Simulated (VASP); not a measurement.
Sc4MoS2 (an interface model): single point with PBEsol+D4

Crystal: Sc4MoS2 (an interface model).

```xyz
7
Lattice="3.1252 0.0000 0.0000 -1.5626 2.7065 0.0000 0.0000 0.0000 27.6140" Properties=species:S:1:pos:R:3 pbc="T T T"
Sc    1.5626    0.9022    7.0000
Sc    0.0000    1.8043    9.5627
Sc    1.5626    0.9022   12.1578
Sc    0.0000    1.8043   14.8162
S     1.5626    0.9022   16.6111
S     1.5626    0.9022   19.8264
Mo    0.0000    1.8043   18.2767
```

The cell was built by a generator and needn't be a form met in nature.

* Program: VASP 6.6.1
* Task: single point
* Functional: PBEsol
* Dispersion: D4
* Potentials or basis: VASP PAW PBE potentials, release 64 (Sc_sv, S, Mo_sv)
* Cutoff: 520 eV
* k mesh: 18 × 18 × 1
* Occupations: methfessel-paxton, width 0.1 eV
* Spin: no spin polarisation

```yaml
Largest_force: 0.058 eV/Å
Band_gap_on_the_k_mesh: none (metal or under the smearing width)
Dispersion_energy_per_atom: -0.190 eV
```

Forces on the atoms (eV/Å):
```
Sc   0.000  0.000  0.003
Sc   0.000  0.000 -0.003
Sc   0.000  0.000 -0.008
Sc   0.000  0.000 -0.003
S    0.000  0.000 -0.035
S    0.000  0.000 -0.011
Mo   0.000  0.000  0.058
```

Levels at points of the mesh, in eV from the Fermi level:
| k point | band 33 | band 34 | band 35 | band 36 | band 37 | band 38 |
| --- | --- | --- | --- | --- | --- | --- |
| (0.00, 0.00, 0.00) | -0.91 | 0.04 | 0.04 | 0.04 | 0.48 | 0.87 |
| (0.50, 0.00, 0.00) | -1.06 | -0.69 | -0.31 | -0.05 | 0.64 | 1.06 |

Run time: 13 min on 1 thread of AMD EPYC 9R45 96-Core Processor (Zen 5), on a shared host, peak memory 0.53 GiB.

Caveat: the PAW data sets were made with another functional, which shifts forces and pressure a little.
